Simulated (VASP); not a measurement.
Calculation: PBEsol GGA, VASP's PBE PAW potentials (set 64) (plane waves; VASP).

VASP input:

POSCAR:
```
PbI2
1.0
  2.0066221786  -3.4755723585   0.0000000000
  2.0066221786   3.4755723585   0.0000000000
  0.0000000000   0.0000000000   6.6146267763
Pb I
1 2
Cart
  0.0000000000   0.0000000000   0.0000000000
  2.0066221786   1.1585264365   2.0087042211
  2.0066221786  -1.1585264365   4.6059225552
```

KPOINTS:
```
Automatic
0
G
 6 6 4
0 0 0
```

INCAR:
```
SYSTEM = PbI2
PREC = Accurate
ENCUT = 500
EDIFF = 1E-6
NELM = 100
ALGO = Normal
LREAL = .FALSE.
LASPH = .TRUE.
ISMEAR = 0
SIGMA = 0.05
GGA = PS
LMAXMIX = 4
LWAVE = .FALSE.
LCHARG = .FALSE.
IBRION = 2
ISIF = 3
NSW = 40
EDIFFG = -0.02
PSTRESS = 100
```

POTCAR, in this order: Pb_d I (PBE.64 set). Program: vasp_std.

Output

### OSZICAR
```
       N       E                     dE             d eps       ncg     rms          rms(c)
DAV:   1     0.232093529390E+03    0.23209E+03   -0.12279E+04   880   0.144E+03
DAV:   2     0.156317388870E+02   -0.21646E+03   -0.21076E+03   916   0.344E+02
DAV:   3    -0.772085115282E+01   -0.23353E+02   -0.22478E+02  1118   0.116E+02
DAV:   4    -0.865806392936E+01   -0.93721E+00   -0.93258E+00  1158   0.236E+01
DAV:   5    -0.867771794446E+01   -0.19654E-01   -0.19639E-01  1102   0.325E+00    0.740E+00
DAV:   6    -0.860677010170E+01    0.70948E-01   -0.17255E-01  1220   0.360E+00    0.463E+00
DAV:   7    -0.860231991673E+01    0.44502E-02   -0.10200E-01  1008   0.200E+00    0.425E-01
DAV:   8    -0.860054975803E+01    0.17702E-02   -0.13369E-02   950   0.111E+00    0.313E-01
DAV:   9    -0.860064261051E+01   -0.92852E-04   -0.15582E-03   950   0.262E-01    0.760E-02
DAV:  10    -0.860065093153E+01   -0.83210E-05   -0.12785E-04  1128   0.110E-01    0.304E-02
DAV:  11    -0.860065469300E+01   -0.37615E-05   -0.16084E-05   896   0.307E-02    0.791E-03
DAV:  12    -0.860065489334E+01   -0.20034E-06   -0.10408E-06   554   0.111E-02
   1 F= -.28420577E+01 E0= -.28420577E+01  d E =-.284206E+01
```

### OUTCAR
```
------------------------ aborting loop because EDIFF is reached ----------------------------------------
  FORCE on cell =-STRESS in cart. coord.  units (eV):
  Direction    XX          YY          ZZ          XY          YZ          ZX
  --------------------------------------------------------------------------------------
  Total        5.7681885      5.7681912      5.7965895     -0.0000000     -0.0000000      0.0000000
  in kB      100.1665573    100.1666030    100.6597503     -0.0000000     -0.0000000      0.0000000
  external PRESSURE =       0.3309702 kB  Pullay stress =     100.0000000 kB
  volume of cell :       92.26
      direct lattice vectors                 reciprocal lattice vectors
     2.006622179 -3.475572359  0.000000000     0.249174959 -0.143861197  0.000000000
     2.006622179  3.475572359  0.000000000     0.249174959  0.143861197  0.000000000
     0.000000000  0.000000000  6.614626776     0.000000000  0.000000000  0.151180109
  FREE ENERGIE OF THE ION-ELECTRON SYSTEM (eV)
  ---------------------------------------------------
  free  energy   TOTEN  =        -8.6006548933 eV

  energy  without entropy=       -8.6006548933  energy(sigma->0) =       -8.60065489
  enthalpy is  TOTEN    =        -2.8420577097 eV   P V=        5.7585971836

 reached required accuracy - stopping structural energy minimisation
```
(Selected blocks of OUTCAR.)

Without a dispersion term in the relaxation, distances and binding between the weakly bound layers, chains or molecules are unreliable, and so is what depends on them.

The compound is PbI2 in the 1T layered structure. It was relaxed first under an external pressure of 10 GPa.
